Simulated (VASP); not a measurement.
OSZICAR of a VASP run on MgS (space group F-43m):

### OSZICAR
```
...
  Direction:   1
       N       E                     dE             d eps       ncg     rms
RMM:   1    -0.348914556211E+02   -0.34891E+02    0.64273E-01  1075   0.556E+01
RMM:   2    -0.306438024456E+02    0.42477E+01   -0.20925E+00   819   0.117E+01
RMM:   3    -0.306770760734E+02   -0.33274E-01   -0.46228E-02   807   0.176E+00
RMM:   4    -0.306774917012E+02   -0.41563E-03   -0.83287E-04   847   0.268E-01
RMM:   5    -0.306775094441E+02   -0.17743E-04   -0.29934E-05   850   0.460E-02
RMM:   6    -0.306775108192E+02   -0.13750E-05    0.14631E-07   878   0.888E-03
RMM:   7    -0.306775109554E+02   -0.13628E-06    0.61815E-07   886   0.179E-03
RMM:   8    -0.306775110169E+02   -0.61458E-07    0.99410E-07   824   0.379E-04
RMM:   9    -0.306775107579E+02    0.25897E-06    0.87717E-08   678   0.953E-05
RMM:  10    -0.306775107508E+02    0.71437E-08    0.24473E-09   596   0.461E-05
 Linear response G [H, r] |phi>, progress :
  Direction:   2
       N       E                     dE             d eps       ncg     rms
RMM:   1    -0.337272802611E+02   -0.33727E+02    0.52452E-01  1066   0.548E+01
RMM:   2    -0.311788495532E+02    0.25484E+01   -0.18958E+00   808   0.112E+01
RMM:   3    -0.312126769277E+02   -0.33827E-01   -0.47431E-02   803   0.177E+00
RMM:   4    -0.312131390186E+02   -0.46209E-03   -0.92588E-04   839   0.277E-01
RMM:   5    -0.312131587295E+02   -0.19711E-04   -0.30205E-05   858   0.482E-02
RMM:   6    -0.312131604093E+02   -0.16798E-05   -0.21894E-08   872   0.927E-03
RMM:   7    -0.312131605594E+02   -0.15006E-06    0.26949E-07   887   0.187E-03
RMM:   8    -0.312131606404E+02   -0.81036E-07   -0.37891E-07   826   0.393E-04
RMM:   9    -0.312131605575E+02    0.82886E-07   -0.55998E-08   662   0.982E-05
RMM:  10    -0.312131605563E+02    0.12296E-08    0.95927E-11   587   0.459E-05
 Linear response G [H, r] |phi>, progress :
  Direction:   3
       N       E                     dE             d eps       ncg     rms
RMM:   1    -0.261135805738E+02   -0.26114E+02    0.82228E+01  1029   0.540E+01
RMM:   2    -0.242875806096E+02    0.18260E+01   -0.22241E+00   780   0.111E+01
RMM:   3    -0.243162856202E+02   -0.28705E-01   -0.61291E-02   765   0.187E+00
RMM:   4    -0.243165860793E+02   -0.30046E-03   -0.88748E-04   797   0.278E-01
RMM:   5    -0.243166067429E+02   -0.20664E-04   -0.36557E-05   819   0.466E-02
RMM:   6    -0.243166077082E+02   -0.96530E-06   -0.11373E-06   816   0.890E-03
RMM:   7    -0.243166077625E+02   -0.54274E-07   -0.23462E-07   853   0.174E-03
RMM:   8    -0.243166077678E+02   -0.53035E-08   -0.49794E-07   739   0.367E-04
RMM:   9    -0.243166077917E+02   -0.23985E-07   -0.16040E-07   622   0.935E-05
RMM:  10    -0.243166077915E+02    0.21054E-09    0.23200E-10   542   0.462E-05
 Linear response to external field (no local field effect), progress :
  Direction:   1
       N       E                     dE             d eps       ncg     rms          rms(c)
RMM:   1    -0.502662049244E+00   -0.50266E+00   -0.17786E+00  1004   0.366E+00
RMM:   2    -0.511746394099E+00   -0.90843E-02   -0.69509E-03   808   0.615E-01
RMM:   3    -0.511819945103E+00   -0.73551E-04   -0.13539E-04   788   0.764E-02
RMM:   4    -0.511821552302E+00   -0.16072E-05   -0.32098E-06   813   0.122E-02
RMM:   5    -0.511821590858E+00   -0.38556E-07   -0.96918E-08   805   0.176E-03
RMM:   6    -0.511821591701E+00   -0.84276E-09   -0.42606E-09   742   0.308E-04
 Linear response to external field (no local field effect), progress :
  Direction:   2
       N       E                     dE             d eps       ncg     rms          rms(c)
RMM:   1    -0.505821581562E+00   -0.50582E+00   -0.17882E+00   992   0.364E+00
RMM:   2    -0.515096165166E+00   -0.92746E-02   -0.73383E-03   815   0.618E-01
RMM:   3    -0.515162443632E+00   -0.66278E-04   -0.13970E-04   796   0.775E-02
RMM:   4    -0.515164026448E+00   -0.15828E-05   -0.33277E-06   820   0.124E-02
RMM:   5    -0.515164063279E+00   -0.36832E-07   -0.98379E-08   809   0.179E-03
RMM:   6    -0.515164064101E+00   -0.82169E-09   -0.46164E-09   755   0.315E-04
 Linear response to external field (no local field effect), progress :
  Direction:   3
       N       E                     dE             d eps       ncg     rms          rms(c)
RMM:   1    -0.302807094531E+00   -0.30281E+00   -0.88416E-01   985   0.302E+00
RMM:   2    -0.307441643353E+00   -0.46345E-02   -0.51633E-03   770   0.512E-01
RMM:   3    -0.307478713845E+00   -0.37070E-04   -0.11909E-04   757   0.677E-02
RMM:   4    -0.307479616221E+00   -0.90238E-06   -0.26976E-06   797   0.107E-02
RMM:   5    -0.307479640152E+00   -0.23931E-07   -0.80727E-08   777   0.150E-03
RMM:   6    -0.307479640746E+00   -0.59420E-09   -0.32442E-09   688   0.259E-04
 Linear response to external field, progress :
  Direction:   1
       N       E                     dE             d eps       ncg     rms          rms(c)
RMM:   1    -0.437135073965E+00   -0.43714E+00   -0.14840E+00  3284   0.344E+00
RMM:   2    -0.444760751029E+00   -0.76257E-02   -0.64865E-03  2612   0.583E-01    0.141E+00
RMM:   3    -0.398200914595E+00    0.46560E-01   -0.60905E-02  2404   0.127E+00    0.683E-01
RMM:   4    -0.405271468384E+00   -0.70706E-02   -0.33478E-02  2552   0.954E-01    0.194E-01
RMM:   5    -0.415451720992E+00   -0.10180E-01   -0.15699E-03  2520   0.296E-01    0.420E-02
RMM:   6    -0.415724345320E+00   -0.27262E-03   -0.22049E-04  2616   0.872E-02    0.171E-02
RMM:   7    -0.416039508657E+00   -0.31516E-03   -0.92679E-06  2617   0.227E-02    0.469E-03
RMM:   8    -0.416102947830E+00   -0.63439E-04   -0.28098E-06  2685   0.101E-02    0.237E-03
RMM:   9    -0.416109141519E+00   -0.61937E-05   -0.28565E-07  2645   0.353E-03    0.660E-04
RMM:  10    -0.416106506594E+00    0.26349E-05    0.18815E-07  2787   0.710E-04    0.618E-05
RMM:  11    -0.416106953787E+00   -0.44719E-06    0.15397E-07  2386   0.925E-05    0.660E-05
RMM:  12    -0.416106794253E+00    0.15953E-06   -0.62157E-12  1402   0.384E-05    0.623E-06
 Linear response to external field, progress :
  Direction:   2
       N       E                     dE             d eps       ncg     rms          rms(c)
RMM:   1    -0.437139225409E+00   -0.43714E+00   -0.14841E+00  3284   0.344E+00
RMM:   2    -0.444760682986E+00   -0.76215E-02   -0.64872E-03  2610   0.583E-01    0.141E+00
RMM:   3    -0.398202594329E+00    0.46558E-01   -0.60901E-02  2404   0.127E+00    0.683E-01
RMM:   4    -0.405271894165E+00   -0.70693E-02   -0.33465E-02  2552   0.954E-01    0.194E-01
RMM:   5    -0.415446256978E+00   -0.10174E-01   -0.15690E-03  2512   0.296E-01    0.419E-02
RMM:   6    -0.415727560587E+00   -0.28130E-03   -0.22061E-04  2618   0.872E-02    0.172E-02
RMM:   7    -0.416039967581E+00   -0.31241E-03   -0.93311E-06  2618   0.227E-02    0.469E-03
RMM:   8    -0.416102786210E+00   -0.62819E-04   -0.28396E-06  2679   0.101E-02    0.238E-03
RMM:   9    -0.416109017586E+00   -0.62314E-05   -0.33812E-07  2634   0.354E-03    0.664E-04
RMM:  10    -0.416106387504E+00    0.26301E-05   -0.94918E-08  2793   0.710E-04    0.605E-05
RMM:  11    -0.416106852430E+00   -0.46493E-06   -0.82607E-08  2388   0.948E-05    0.663E-05
RMM:  12    -0.416106684746E+00    0.16768E-06    0.64966E-09  1424   0.386E-05    0.617E-06
 Linear response to external field, progress :
  Direction:   3
       N       E                     dE             d eps       ncg     rms          rms(c)
RMM:   1    -0.437206890099E+00   -0.43721E+00   -0.14848E+00  3283   0.344E+00
RMM:   2    -0.444759230718E+00   -0.75523E-02   -0.64977E-03  2611   0.583E-01    0.141E+00
RMM:   3    -0.398202418207E+00    0.46557E-01   -0.60903E-02  2404   0.127E+00    0.683E-01
RMM:   4    -0.405271658719E+00   -0.70692E-02   -0.33463E-02  2550   0.954E-01    0.194E-01
RMM:   5    -0.415446867351E+00   -0.10175E-01   -0.15687E-03  2512   0.296E-01    0.419E-02
RMM:   6    -0.415727100052E+00   -0.28023E-03   -0.22031E-04  2616   0.871E-02    0.172E-02
RMM:   7    -0.416039939026E+00   -0.31284E-03   -0.92806E-06  2606   0.226E-02    0.469E-03
RMM:   8    -0.416102806362E+00   -0.62867E-04   -0.28316E-06  2683   0.101E-02    0.238E-03
RMM:   9    -0.416109005342E+00   -0.61990E-05   -0.31310E-07  2628   0.353E-03    0.663E-04
RMM:  10    -0.416106393079E+00    0.26123E-05    0.38482E-08  2804   0.708E-04    0.605E-05
RMM:  11    -0.416106852095E+00   -0.45902E-06   -0.14288E-08  2373   0.941E-05    0.661E-05
RMM:  12    -0.416106686711E+00    0.16538E-06   -0.10684E-08  1405   0.385E-05    0.611E-06
```

Problem. Which electronic solver shows in the log?

Solution. The RMM lines are from the linear-response part (LEPSILON = .TRUE.), so they don't tell the ground state's solver. The INCAR had ALGO = Normal, which is blocked Davidson for the ground state; those steps are cut from the log above.

Problem. Did the run converge, and is the last E in the log the crystal's total energy?

Solution. The run converged, but the last E belongs to the response to an external field and isn't the crystal's total energy. The settings were EDIFF = 1E-8, NELM = 100 (LDA (Ceperley-Alder, Perdew-Zunger), plane waves, VASP's LDA PAW potentials (set 64)).

The structure comes from a computed database's MgS entry (F-43m); how it stands against other phases isn't given here. It was relaxed first.
